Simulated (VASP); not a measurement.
Set up this calculation in VASP 6.6.1, as the native input.

```yaml
Task: single point
Functional: r2SCAN
Potentials_or_basis: VASP PAW PBE potentials, release 64 (Pm, O)
Cutoff: 520 eV
k_mesh: 6 × 4 × 6
Occupations: gaussian, width 0.05 eV
Spin: collinear spin, antiferromagnetic start
Starting_moments: "[4.0, -4.0, 0.0, 0.0] μB"
Hubbard_terms: Pm f U = 5 eV
Supercell_matrix: "[1, 1, 0, -1, 1, 0, 0, 0, 1]"
Further_INCAR_settings: ALGO = Normal; EDIFF = 1e-06
```

The structure of PmO lies in POSCAR:

```
PmO
1.0
    1.5779555200      2.7330991300      0.0000000000
   -4.7338665600      2.7330991300      0.0000000000
    0.0000000000      0.0000000000      3.0800128100
Pm O
2 2
Direct
    0.0000000000      0.0000000000      0.0000000000
    0.5000000000      0.5000000000      0.0000000000
    0.5000000000      0.8333333333      0.5000000000
    0.0000000000      0.3333333333      0.5000000000
```

The cell comes from a database or a generator and needn't be the stable form of this composition.

The input as run:

INCAR

```
SYSTEM = PmO
PREC = Accurate
ENCUT = 520
EDIFF = 1E-6
ISMEAR = 0
SIGMA = 0.05
LREAL = .FALSE.
LASPH = .TRUE.
NELM = 120
ALGO = Normal
ISIF = 2
LWAVE = .FALSE.
LCHARG = .FALSE.
ISPIN = 2
MAGMOM = 4 -4 0 0
LORBIT = 11
LMAXMIX = 6
LDAU = .TRUE.
LDAUTYPE = 2
LDAUL = 3 -1
LDAUU = 5 0
LDAUJ = 0 0
LDAUPRINT = 1
METAGGA = R2SCAN
LMIXTAU = .TRUE.
```

KPOINTS

```
regular mesh
0
G
  6 4 6
  0 0 0
```

Potentials or basis: VASP PAW PBE potentials, release 64 (Pm, O).

Command:

```bash
$ cat potpaw_PBE.64/Pm/POTCAR potpaw_PBE.64/O/POTCAR > POTCAR
$ mpirun -np 1 vasp_std > vasp.out
```

Results of the run:

* Pressure: 34.4 GPa
* Largest force: 0.122 eV/Å
* Band gap on the k mesh: none (metal or under the smearing width)
* Net moment: 0.00 μB per cell
* Site moments: Pm +4.09, -4.09; O -0.01, +0.01 μB
* Valence electrons inside the program's atomic spheres: Pm 12.56; O 5.10

Caveat: the magnetic or orbital state may not be the lowest; the pressure on the cell as given is tens of GPa; the PAW data sets were made with another functional, which shifts forces and pressure a little; spin-orbit coupling is left out, which moves the levels of the heavy elements.

Wall time 7.2 min on 1 thread of Intel(R) Xeon(R) 6975P-C (Granite Rapids), on a shared host, peak memory 0.28 GiB.
